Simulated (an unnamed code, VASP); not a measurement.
**ReAu (Au-Re-Re-Au stack, (111) layers): VASP beside the unnamed code**

One calculation is typed for both programs; each brings its own data sets. How far apart do they land? The cell is taken from a series of runs on this material, whose earlier steps may have relaxed, scaled, displaced or heated it; both programs get it as it stands.

Calculated with the unnamed code; plane waves, with VASP 6.6.1 beside it; PBE.

### Step 1. Set-up

The cell holds 4 atoms: 2 Au and 2 Re. Cell: a = 2.787 Å, b = 2.787 Å, c = 37.271 Å, α = 90.0°, β = 90.0°, γ = 120.0°. It derives from ReAu. Vacuum lies along c.

### Step 2. The unnamed code: zone-centre phonons, PBE

The unnamed code runs on its PAW soft_1 files.

Second derivatives magnify differences that forces hide, and they need a tight electronic threshold.

input.yaml reads:

```yaml
crystal:
  lattice:
    - [2.7874872313, -2.9263e-06, 0.0]
    - [-1.3937410814, 2.4140362182, 0.0]
    - [0.0, 0.0, 37.2713395577]
  atoms:
    - { symbol: Au, position: [0.0, 0.0, 0.1427196528] }
    - { symbol: Re, position: [0.3333333333, 0.6666666667, 0.2102716631] }
    - { symbol: Re, position: [0.6666666667, 0.3333333333, 0.2655811024] }
    - { symbol: Au, position: [0.0, 0.0, 0.3331331126] }
  periodic: [true, true, false]
kpoints:
  mp_grid: { grid: [6, 6, 1] }
hamiltonian:
  xc: pbe
  pseudopotentials: { kind: paw, paw: { folder: soft_1 } }
scf:
  occupations: { method: methfessel_paxton, width: 0.2 }
output:
  eigenvalues: true
phonons:
  method: dfpt
  qmesh: [2, 2, 1]
  temperatures: { t_max: 1000, t_step: 50 }
  qpath:
    path:
      - [0.0, 0.0, 0.0]
      - [0.5, 0.0, 0.0]
      - [0.33333333, 0.33333333, 0.0]
      - [0.0, 0.0, 0.0]
    npoints: 10
```

Started as:

```console
$ dft run input.yaml --threads 4 --pin off --max-ram 12288MiB --backend cpu --events-out ev --progress --plain --runs-dir out
```

Numbers of over 12 decimals in the logs are rounded to 6 here.

The program printed:

```text
Warning: crystal.symmetry: narrowed to the stabiliser of the run's FFT grids — unitary ops 12 → 6. A phonons.method: dfpt run fills in the rows of the dynamical matrix that it does not solve by its symmetry operations, which is exact only for operations that map its FFT grids onto themselves: filled in by any other, the frequencies could depend on the order in which like atoms are typed, or, by more than the grids' own error, on where the crystal sits among the grids' points. Excluded: 6 operations. The run can therefore solve more perturbations, solve them on more k-points, or both, and cost more. [rest of the remark cut]
Engine: dft, aarch64-unknown-linux-gnu
Pseudopotentials: kind: paw
Pseudopotential: Au, paw, valence charge 19, recommended cutoff 420 eV (normal), soft_1/Au.paw
Pseudopotential: Re, paw, valence charge 15, recommended cutoff 420 eV (normal), soft_1/Re.paw
Functional definition: PBE
  parameter kappa = 0.804
  parameter beta = 0.066725
  exchange = pbe_x(kappa = kappa, mu = beta*pi^2/3)
  correlation = pbe_c(beta = beta)
Crystal: 4 atoms, lattice volume = 250.802 Å³
Basis set: ecut = 420 eV, 4961 PW (Γ), exchange–correlation on 40×40×500 points (8 copies of the dense FFT grid, shifted against one another)
Bands: 41, of which v1, the nominal top of the filled ones, is band 34 counted from 1 (33 counted from 0)
Symmetry: 12 space group operations
k-points: 7 of 36 (irreducible under 6 space group operations, time reversal used)
Non-local potential: Au, projectors of the file, l = 0: 3, l = 1: 2, l = 2: 2, l = 3: 1
Non-local potential: Re, projectors of the file, l = 0: 3, l = 1: 2, l = 2: 2, l = 3: 1
PAW form: soft (Blöchl's): semilocal exchange-correlation on the pseudo side does not see the compensation charge
PAW one-centre angular grid: Au, 590 points (default); XC on 64 Gauss nodes
PAW one-centre angular grid: Re, 590 points (default); XC on 64 Gauss nodes
Initial density: superposition of atomic densities (neutral atoms: chi_scale 0, normalization atom)
Initial wavefunctions: pseudopotential atomic-orbital guess
Functional: x = pbe(κ = 0.804, μ = 0.219515), c = pbe(β = 0.066725)
SCF iter   1: F=—  HF=-48044.349540 eV  |F-HF|=—  |Δ(HF+E_count)|=         —  Δρ=6.33e-2  dr2=6.81e1  ethr=3.10e-3  ⟨swp⟩=14.9  Hψ=2138  notcnv=0
preconditioner: auto → LDOS  [metal: Δε(μ)=0.072 eV  Ē_g=6.172 eV  σ=0.200 eV  W_gap=0.30  n_scr=26 (ndim 8)  ℏωp=14.1 eV  f_vac=0.708  D(μ)=3.43/eV (n_scr^D=18)  β→1.0]
SCF iter   2: F=—  HF=-48041.865761 eV  |F-HF|=—  |Δ(HF+E_count)|=    2.48e0  S|Δr|=    0.00e0  Δρ=4.29e-2  dr2=5.35e0  ethr=3.10e-3  ⟨swp⟩=5.0  Hψ=874  notcnv=0  defer=9
preconditioner: auto → Resta (q_TF=auto, 2.195 Å⁻¹)  ε∞=5.6  [insulator: Δε(μ)=0.514 eV  Ē_g=6.537 eV  σ=0.200 eV  W_gap=1.06  n_scr=26 (ndim 8)  ℏωp=14.1 eV  f_vac=0.706  D(μ)=-0.27/eV (n_scr^D=0)  ε∞_Penn≈5.6  vacuum switching on, ρ_ref=3.1e-3 e/Å³  β→0.5]
SCF iter   3: F=—  HF=-48040.149041 eV  |F-HF|=—  |Δ(HF+E_count)|=    1.72e0  S|Δr|=    0.00e0  Δρ=1.78e-2  dr2=6.32e0  ethr=3.10e-3  ⟨swp⟩=3.6  Hψ=718  notcnv=0  defer=11
SCF iter   4: F=—  HF=-48039.793666 eV  |F-HF|=—  |Δ(HF+E_count)|=   3.55e-1  S|Δr|=    0.00e0  Δρ=5.48e-3  dr2=1.21e-1  ethr=3.10e-3  ⟨swp⟩=3.4  Hψ=549  notcnv=0  defer=8
SCF iter   5: F=—  HF=-48039.783576 eV  |F-HF|=—  |Δ(HF+E_count)|=   1.01e-2  S|Δr|=    0.00e0  Δρ=1.89e-3  dr2=2.17e-2  ethr=1.79e-4  ⟨swp⟩=3.4  Hψ=654  notcnv=0  defer=8
SCF iter   6: F=—  HF=-48039.780999 eV  |F-HF|=—  |Δ(HF+E_count)|=   2.58e-3  S|Δr|=    0.00e0  Δρ=4.91e-4  dr2=1.07e-3  ethr=3.19e-5  ⟨swp⟩=3.1  Hψ=543  notcnv=0  defer=8
SCF iter   7: F=—  HF=-48039.781036 eV  |F-HF|=—  |Δ(HF+E_count)|=   3.70e-5  S|Δr|=    0.00e0  Δρ=2.06e-4  dr2=5.05e-4  ethr=1.57e-6  ⟨swp⟩=3.3  Hψ=622  notcnv=0  defer=8
SCF iter   8: F=—  HF=-48039.780969 eV  |F-HF|=—  |Δ(HF+E_count)|=   6.72e-5  S|Δr|=    0.00e0  Δρ=1.21e-4  dr2=1.09e-4  ethr=7.43e-7  ⟨swp⟩=3.3  Hψ=490  notcnv=0  defer=8
SCF iter   9: F=—  HF=-48039.780917 eV  |F-HF|=—  |Δ(HF+E_count)|=   5.16e-5  S|Δr|=    0.00e0  Δρ=4.35e-5  dr2=7.78e-6  ethr=1.60e-7  ⟨swp⟩=3.4  Hψ=504  notcnv=0  defer=8
SCF iter  10: F=—  HF=-48039.780929 eV  |F-HF|=—  |Δ(HF+E_count)|=   1.22e-5  S|Δr|=    0.00e0  Δρ=1.19e-5  dr2=9.91e-7  ethr=1.14e-8  ⟨swp⟩=3.1  Hψ=593  notcnv=0  defer=8
SCF iter  11: F=—  HF=-48039.780865 eV  |F-HF|=—  |Δ(HF+E_count)|=   6.48e-5  S|Δr|=    0.00e0  Δρ=3.22e-6  dr2=4.51e-8  ethr=1.46e-9  ⟨swp⟩=4.0  Hψ=679  notcnv=0  defer=8
SCF iter  12: F=—  HF=-48039.780865 eV  |F-HF|=—  |Δ(HF+E_count)|=   1.25e-8  S|Δr|=    0.00e0  Δρ=1.30e-6  dr2=1.18e-8  ethr=6.63e-11  ⟨swp⟩=4.0  Hψ=693  notcnv=0  defer=8
SCF iter  13: F=—  HF=-48039.780865 eV  |F-HF|=—  |Δ(HF+E_count)|=   4.22e-9  S|Δr|=    0.00e0  Δρ=3.66e-7  dr2=1.89e-9  ethr=1.74e-11  ⟨swp⟩=2.9  Hψ=485  notcnv=0  defer=8
SCF iter  14: F=—  HF=-48039.780865 eV  |F-HF|=—  |Δ(HF+E_count)|=   1.94e-9  S|Δr|=    0.00e0  Δρ=1.19e-7  dr2=1.31e-10  ethr=2.78e-12  ⟨swp⟩=2.4  Hψ=439  notcnv=0  defer=8
SCF iter  15: F=-48039.780865 eV  HF=-48039.780865 eV  |F-HF|=2.18e-11  |Δ(HF+E_count)|=  6.77e-10  S|Δr|=    0.00e0  Δρ=4.10e-8  dr2=3.60e-12  ethr=1.00e-12  ⟨swp⟩=22.0  Hψ=2835  notcnv=0
SCF 1 converged in 15 iterations: F = -48039.780865 eV  dr2 = 3.60e-12
  greatest PAW one-centre occupation: 1.000 electrons in one spin orbital (limit 2), on the Au atom at site 3 (counted from 0), in its partial waves of l = 0
phonons: the bands overlap, so this run is a metal and interpolates without the dipole-dipole term. If the crystal is really an insulator or semiconductor, its LO-TO splitting is missing
NSCF: frozen V_eff on 7 k-points
WARN: eigensolver did not converge (k=1): 1 band(s) unlocked after 2 eigensolves, warm-restarted (20 sweeps on the last) at ethr=2.77e-12 eV (storage-precision floor; scheduled 1.00e-12 eV) (lowest unlocked band 40, counted from 0; max residual 2.80e-5 eV among the unlocked bands, 2.80e-5 eV over every band; other slots of this pass that fall short are told together in one closing line; warning suppressed until the next SCF loop or pass starts)
WARN: eigensolver did not converge in 2 slots of this pass, the one above among them; of largest residual over every band (k=1): 1 band(s) unlocked (lowest unlocked band 40, counted from 0; max residual 2.80e-5 eV among the unlocked bands, 2.80e-5 eV over every band); of lowest unlocked band (k=1): band 40
NSCF: frozen V_eff on 20 k-points
DFPT response loops at q = (0, 0, 0) (fractional): preconditioner auto → none (partly filled bands, converged f_vac=0.707); β = 0.50; Broyden in place of MSR1
NSCF: frozen V_eff on 40 k-points
DFPT response loops at q = (0, -0.5, 0) (fractional): mixed as the last ones told, above
SCF converged after 15 iterations
Stability not checked: this state was not tested for a lower state beside it, because cold or Methfessel-Paxton smearing, or corrected tetrahedra, fill the levels in a way that the test cannot read (fill_not_monotonic; see scf.lower_state_search)
Free energy (F): -48039.780865 eV
Harris-Foulkes:  -48039.780865 eV  (|F-HF|=2.18e-11)
Internal energy: -48039.787851 eV  (E = F + TS)
E sigma→0 (E₀):  -48039.782611 eV
Entropy (-TS):   0.006987 eV (1.747 meV/atom)
Fermi energy:    -4.853356 eV
Step filling:    the computed levels leave a gap of 0.2446 eV = 1.2 smearing widths at the electron count; against every level under it full and every level over it empty, smearing changes F+E_penalty+E_count by +5.789 meV and its σ→0 estimate by +4.043 meV
--- Per-component energies (eV) ---
  E_band       = -2384.134641
  E_kinetic    = 2199.332099
  E_local      = -386011.362568  (includes V_loc(G=0)·N_el)
  E_nonlocal   = 357.758073
  E_hartree    = 191632.969679
  E_xc         = -1141.813901
  E_vxc        = -1100.619593  (∫ρ·V_xc dr)
  E_paw        = -36872.342000  (= ΣΔE_a)
  E_vpaw       = -1095.185107  (= ΣTr[D̂ρ^β])
  E_aug_tail   = 0.003296  (compensation charges beyond the density's cutoff)
  E_ewald      = 181795.667471
  E_smearing   = 0.006987  (= −TS)
  E_closure    = -0.000000  (closes the sum)
  Σ components = -48039.780865   (vs F -48039.780865, Δ=0.00e0)
--- Band table (eV; the first three rows and the last of 7) ---
  k-point 0: bands = [... 30 lower, -6.2439, -6.2439, -6.0544, -5.9265, -5.9265, -5.8967, -4.5247, -3.3235, ... 3 higher]
  k-point 1: bands = [... 30 lower, -7.0886, -6.6084, -5.8817, -5.5860, -5.2066, -4.9620, -4.4126, -3.4135, ... 3 higher]
  k-point 2: bands = [... 30 lower, -7.3498, -6.1009, -5.4777, -5.3828, -4.7173, -2.9999, -2.6658, -1.9187, ... 3 higher]
  k-point 6: bands = [... 30 lower, -6.0256, -6.0256, -5.6676, -3.3229, -2.2649, -2.2649, -0.8284, -0.1555, ... 3 higher]
--- Phonons (Γ-DFPT): 8 representative perturbations + reference (Σ response iterations 43) ---
  ASR residual: 2.967e-4 → 0.000e0 eV/Å²; symmetrization residual: 3.443e-4 eV/Å²
  The last average, over the group as it would stand without the narrowing to the FFT grids, took up to 3.461e-5 eV/Å² of the zone centre's force constants
  ASR residual per site (eV/Å²): 9.35e-5 2.97e-4 2.62e-4 2.70e-5
  Γ frequencies (cm⁻¹): 0.00 0.00 0.00 26.06 26.06 36.89 36.89 69.50 96.65 129.49 129.49 236.94
--- Phonons (arbitrary-q DFPT): 2 irreducible q on the 2×2×1 mesh ---
  q = [0.0000, 0.0000, 0.0000] (star 1, of the zone-centre solve; hermiticity 1.70e-5, symmetrization 8.27e-6, taken by the last average 1.66e-6): -0.00 -0.00 0.00 26.06 26.06 36.89 36.89 69.50 96.65 129.49 129.49 236.94
  q = [0.0000, -0.5000, 0.0000] (star 3, 12 solved perturbations in 212 linear systems a pass and spin channel, the states on 20 of 36 k-point pairs; hermiticity 1.53e-5, symmetrization 1.20e-5, taken by the last average 1.97e-6): 60.34 65.30 85.31 86.97 95.37 121.41 126.95 146.63 169.79 170.34 186.30 186.63
  sum rule: each row above includes the acoustic sum rule's correction from the zone centre's row sums; it moved no ω² by more than (0.66 cm⁻¹)²
  mesh force constants: q→R imaginary residual 6.86e-18; ASR residual 2.967e-4 → 0.000e0 eV/Å²; symmetrization residual 1.421e-14 eV/Å²
  interpolated dispersion: 31 rows × 12 modes
  density of states and harmonic sums: on the 26×26×1 q-mesh, interpolated from the force constants of a 2×2×1 supercell (no non-analytic term)
  largest difference from the sums on the solved wave vectors: F 1.11e-1 eV, S 1.76e-4 and C_V 6.42e-5 eV/K
  zero-point energy: 0.085934 eV/cell   skipped modes (ω ≤ 0): 3   left out of the sums: 3.70e-4 of the cell's modes: C_V's classical limit lies that fraction below 3 k_B per atom; for a crystal, a wire or a layer, F and S can be off by more, and a phonons.interpolated_qmesh denser along its periods is the remedy for the sampling
```

Wall time 2 min (4 threads of Arm Neoverse V2, shared host); peak memory 1.1 GiB.

In the SCF lines HF is the Harris–Foulkes energy and dr2 the Hartree energy of the density residual, in eV; the loop may stop once dr2 is under the threshold and the program's other checks hold. Hψ counts applications of the Hamiltonian.

[end of part 1 of 3]

[Lines on the potential files, build, host, timing and source positions are cut from VASP's logs without a mark.]

[Logs are printed without paths, hosts, clocks, repeated set-up lines and the standing remarks that a program may print on its own settings, such as how far it seeks lower states.]

[Hosts, paths, dates, database ids (printed as entryN), source tags and the programs' standing remarks are cut or masked in the printed files.]

[VASP runs that did not converge can be left out without a line of their own.]
